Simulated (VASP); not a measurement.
VASP runs on Pt₃Ti (L1_2) share one base input (PBE GGA, plane waves, VASP's PBE PAW potentials (set 64)) and change the settings named in each case.

File POSCAR:
```
Pt3Ti
1
    4.0327610000     0.0000000000     0.0000000000
    0.0000000000     3.8201800000     0.0000000000
    0.0000000000     0.0000000000     3.9250140000
Ti Pt
1 3
Direct
  0.0000000000   0.0000000000   0.0000000000
  0.0000000000   0.5000000000   0.5000000000
  0.5000000000   0.0000000000   0.5000000000
  0.5053360000   0.5000000000   0.0000000000
```

### KPOINTS
```
Automatic mesh
0
Gamma
7 7 7
0 0 0
```

### INCAR
```
ALGO  =  Normal
EDIFF  =  1E-6
ENCUT  =  400
GGA  =  PE
ISIF  =  2
ISMEAR  =  1
LASPH  =  .TRUE.
LCHARG  =  .FALSE.
LMAXMIX  =  6
LREAL  =  .FALSE.
LWAVE  =  .FALSE.
NELM  =  100
PREC  =  Accurate
SIGMA  =  0.1
SYSTEM  =  Pt3Ti
```

POTCAR, in this order: Ti_sv Pt (PBE.64 set). Program: vasp_std.

| change | E(σ→0) (eV/atom) | pressure (GPa) | largest force (eV/Å) | −TS (eV) | irreducible k-points |
|---|---|---|---|---|---|
| base run | -7.3708 | 4.05 | 0.130 | 0.0002 | 64 |
| KPOINTS 2×2×2 Monkhorst-Pack mesh | -7.4195 | 4.35 | 0.140 | 0.0058 | 1 |
| KPOINTS 3×3×3 Monkhorst-Pack mesh | -7.3405 | 5.34 | 0.118 | 0.0041 | 8 |
| KPOINTS 5×5×5 Monkhorst-Pack mesh | -7.3711 | 3.99 | 0.143 | 0.0008 | 27 |
| KPOINTS 7×7×7 Monkhorst-Pack mesh | -7.3708 | 4.05 | 0.130 | 0.0002 | 64 |
 Unless said otherwise, spin-orbit coupling is left out, though it shifts the bands of the heavy elements here.

Left out are runs that ran out of time, are held back, or changed the cell or the kind of run, fixed moments of cells without a moment, rows past the twelfth, gaps on odd meshes, pressures of charged cells and columns that move by less than the noise.

The compound is Pt3Ti in the L1_2 structure. The cell was not relaxed at this level, it is distorted from the ideal structure.
